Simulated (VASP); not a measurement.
Input:

```yaml
crystal:
  lattice:
    - [0.00000, 2.02273, 2.02273]
    - [2.02273, 0.00000, 2.02273]
    - [2.02273, 2.02273, 0.00000]
  atoms:
    - { symbol: Ag, position: [0.00000, 0.00000, 0.00000] }
```

Computed with PBEsol GGA, VASP's PBE PAW potentials (set 64) (plane waves; VASP). Settings: 480 eV cut-off, 18×18×18 Γ-centred mesh, first-order Methfessel-Paxton smearing of 0.10 eV, potentials Ag.

Stress in GPa, positive for a compressed cell; the cube axes lie along x, y and z, and the ions stay on their sites.

```tsv
strain	σxx	σyy	σzz
none	0.67	0.67	0.67
εzz = +0.5 %	0.14	0.14	-0.08
εzz = -0.5 %	1.23	1.23	1.43
εzz = +1.0 %	-0.35	-0.35	-0.85
εzz = -1.0 %	1.81	1.81	2.23
εzz = +1.5 %	-0.81	-0.81	-1.60
εzz = -1.5 %	2.40	2.40	3.09
εzz = +2.0 %	-1.28	-1.28	-2.28
εzz = -2.0 %	3.01	3.01	3.97
```

Q: Fit C11 and C12 to these rows, and predict the stress for εzz = -3.0 %.

A: Least squares on Δσ_i = −C11 ε_i − C12 (ε_j + ε_k) over all components shown gives C11 = 156 GPa and C12 = 107 GPa, and so σxx, σyy, σzz = 3.89, 3.89, 5.34 GPa. The run gave 4.33, 4.33, 5.70 GPa; the difference holds the non-linear terms and numerical noise.

Left out are shears, moved atoms, failed runs and, from the fit, strains over 2.5 %.

The compound is Ag in the fcc structure.
